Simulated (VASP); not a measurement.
# A shortcut in VASP and its error: excitations by TDDFT

The shortcut: one pair of orbitals. The error is the difference from a run with the tightest settings of the same material, so other plain settings of the shortcut have their share in it. Wanted: first excitation within 0.05 eV.

| Material | Functional | First excitation: error (eV) | Worst error over its tolerance |
|---|---|---|---|
| CBr₂ClF (molecule in box) | LDA | 0.066 | 1.3 |
| C₂H₂S (molecule in box) | PBE | 0.021 | 0.42 |
| InH₂BrO (molecule in box) | PBE | 0.337 | 6.7 |
| GeSe (molecule in box) | PBE | 2.425 | 48 |
| CHBrClF (molecule in box) | PBE | 0.141 | 2.8 |
| BBrCl₂ (molecule in box) | HSE06 | 0.004 | 0.072 |
| SiH₃F (molecule in box) | PBE | 0.046 | 0.91 |

4 of the 7 shortcut inputs miss the tolerance; the largest miss is GeSe (molecule in box), at 48 times it.

## A tuned input: GeSe (molecule in box), excitations by TDDFT

PBE, TDDFT by the Casida equation; PAW potentials Ge_d, Se (PBE set).

INCAR.step1:
```
ALGO     = Normal         # electronic algorithm
CSHIFT   = 0.1          
EDIFF    = 1E-7           # SCF threshold, eV
ENCUT    = 220            # plane-wave cutoff, eV
GGA      = PE             # functional
ISMEAR   = 0              # smearing method
LASPH    = T              # aspherical terms in the spheres
LCHARG   = F              # write CHGCAR
LOPTICS  = T              # frequency-dependent dielectric function
LWAVE    = T              # write WAVECAR
NBANDS   = 50             # bands
NEDOS    = 2000           # points of the DOS
PREC     = Accurate       # precision mode
SIGMA    = 0.02           # smearing width, eV
```

INCAR.step2:
```
ALGO     = TDHF           # electronic algorithm
ANTIRES  = 0            
CSHIFT   = 0.15         
EDIFF    = 1E-7           # SCF threshold, eV
ENCUT    = 220            # plane-wave cutoff, eV
ENCUTGW  = 150            # cutoff of the response function
GGA      = PE             # functional
IBSE     = 2            
ISMEAR   = 0              # smearing method
ISTART   = 1            
LADDER   = F            
LASPH    = T              # aspherical terms in the spheres
LCHARG   = F              # write CHGCAR
LFXC     = T            
LHARTREE = T            
LWAVE    = F              # write WAVECAR
NBANDS   = 52             # bands
NBANDSO  = 3            
NBANDSV  = 4            
NBSEEIG  = 6            
NOMEGA   = 1000           # frequency points
OMEGAMAX = 25           
PREC     = Accurate       # precision mode
PRECFOCK = Fast         
SIGMA    = 0.02           # smearing width, eV
```

KPOINTS:
```
k-points
0
Gamma
  1 1 1
```

POSCAR:
```
GeSe
1.0
   11.1000000000      0.0000000000      0.0000000000
    0.0000000000     11.1000000000      0.0000000000
    0.0000000000      0.0000000000     11.1000000000
Ge Se
1 1
Direct
    0.5000000000      0.5000000000      0.4038455405
    0.5000000000      0.5000000000      0.5961544595
```

Commands (each step's output is kept before the next begins):
```
cat potpaw_PBE.64/Ge_d/POTCAR potpaw_PBE.64/Se/POTCAR > POTCAR
cp INCAR.step1 INCAR
mpirun -np 4 vasp_gam > vasp.out
cp INCAR.step2 INCAR
mpirun -np 4 vasp_gam > vasp.out
```

Wall times: PBE relaxation (5 runs, 2 to 5 atoms), 8.1 to 20 min each; LDA relaxation (5 atoms), 17 min; HSE06 relaxation (4 atoms), 30 min. They ran on 4 MPI ranks of various AMD EPYC and Intel Xeon processors. Each time covers all that its run computed. The hosts were shared with other jobs, which can slow a run.
